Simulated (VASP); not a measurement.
All values below come from r2SCAN meta-GGA, VASP's PBE PAW potentials (set 64) (plane waves; VASP).

VASP input:

POSCAR:
```
P atom
1
   12.0000000000     0.0000000000     0.0000000000
    0.0000000000    12.5000000000     0.0000000000
    0.0000000000     0.0000000000    13.0000000000
P
1
Direct
  0.0000000000   0.0000000000   0.0000000000
```

**INCAR**
```
EDIFF=1E-6   ! SCF stop (eV)
ISYM=0
METAGGA=R2SCAN
MAGMOM=3
SYSTEM=P atom
LASPH=.TRUE.
ISMEAR=0   ! Gaussian
ISPIN=2
SIGMA=0.01   ! width (eV)
NELM=200
LWAVE=.FALSE.
LMIXTAU=.TRUE.
ALGO=All
LORBIT=10
LREAL=.FALSE.
PREC=Normal
NUPDOWN=3
LCHARG=.FALSE.
ENCUT=520   ! plane-wave cut-off (eV)
```

KPOINTS:
```
Regular mesh
0
G
  1 1 1
```

POTCAR, in this order: P (PBE.64 set). Program: vasp_gam. Read from the step before: WAVECAR.

The run wrote:

OSZICAR:
```
       N       E                     dE             d eps       ncg     rms           ort
SDA:   1    -0.556637021697E+01   -0.55664E+01    0.00000E+00     8   0.407E-01   0.000E+00
CGA:   2    -0.558013106919E+01   -0.13761E-01   -0.13714E-01     8   0.835E-02   0.548E-03
CGA:   3    -0.558261668386E+01   -0.24856E-02   -0.24722E-02     8   0.182E-02   0.159E-03
CGA:   4    -0.558322905083E+01   -0.61237E-03   -0.60854E-03     8   0.406E-03   0.259E-04
CGA:   5    -0.558336674765E+01   -0.13770E-03   -0.13819E-03     8   0.976E-04   0.244E-07
CGA:   6    -0.558340639178E+01   -0.39644E-04   -0.41163E-04     8   0.289E-04  -0.707E-05
CGA:   7    -0.558341583363E+01   -0.94418E-05   -0.98938E-05     8   0.493E-05  -0.183E-05
CGA:   8    -0.558341716507E+01   -0.13314E-05   -0.13333E-05     8   0.723E-06   0.574E-06
SDA:   9    -0.558341734505E+01   -0.17997E-06   -0.63315E-06     8   0.121E-05  -0.763E-06
   1 F= -.55834173E+01 E0= -.55834173E+01  d E =-.341323E-13  mag=     3.0000
```

File OUTCAR:
```
------------------------ aborting loop because EDIFF is reached ----------------------------------------
  FORCE on cell =-STRESS in cart. coord.  units (eV):
  Direction    XX          YY          ZZ          XY          YZ          ZX
  --------------------------------------------------------------------------------------
  Total       -0.0062603     -0.0019508     -0.0017836      0.0000001     -0.0000132     -0.0000008
  in kB       -0.0051437     -0.0016028     -0.0014655      0.0000001     -0.0000108     -0.0000007
  external PRESSURE =      -0.0027373 kB  Pullay stress =       0.0000000 kB
  volume of cell :     1950.00
      direct lattice vectors                 reciprocal lattice vectors
    12.000000000  0.000000000  0.000000000     0.083333333  0.000000000  0.000000000
     0.000000000 12.500000000  0.000000000     0.000000000  0.080000000  0.000000000
     0.000000000  0.000000000 13.000000000     0.000000000  0.000000000  0.076923077
 POSITION                                       TOTAL-FORCE (eV/Angst)
 -----------------------------------------------------------------------------------
      0.00000      0.00000      0.00000         0.000000      0.000000      0.000000
 -----------------------------------------------------------------------------------
    total drift:                                0.000000      0.000000      0.000000
  FREE ENERGIE OF THE ION-ELECTRON SYSTEM (eV)
  ---------------------------------------------------
  free  energy   TOTEN  =        -5.5834173450 eV

  energy  without entropy=       -5.5834173450  energy(sigma->0) =       -5.58341735

 total charge

# of ion       s       p       d       tot
------------------------------------------
    1        1.145   1.209   0.000   2.354

 magnetization (x)

# of ion       s       p       d       tot
------------------------------------------
    1        0.023   1.209   0.000   1.232
```
(Selected blocks of OUTCAR.)

The three 3p electrons have parallel spins, as in the atom's quartet ground state.

The cell is a free atom in a box.
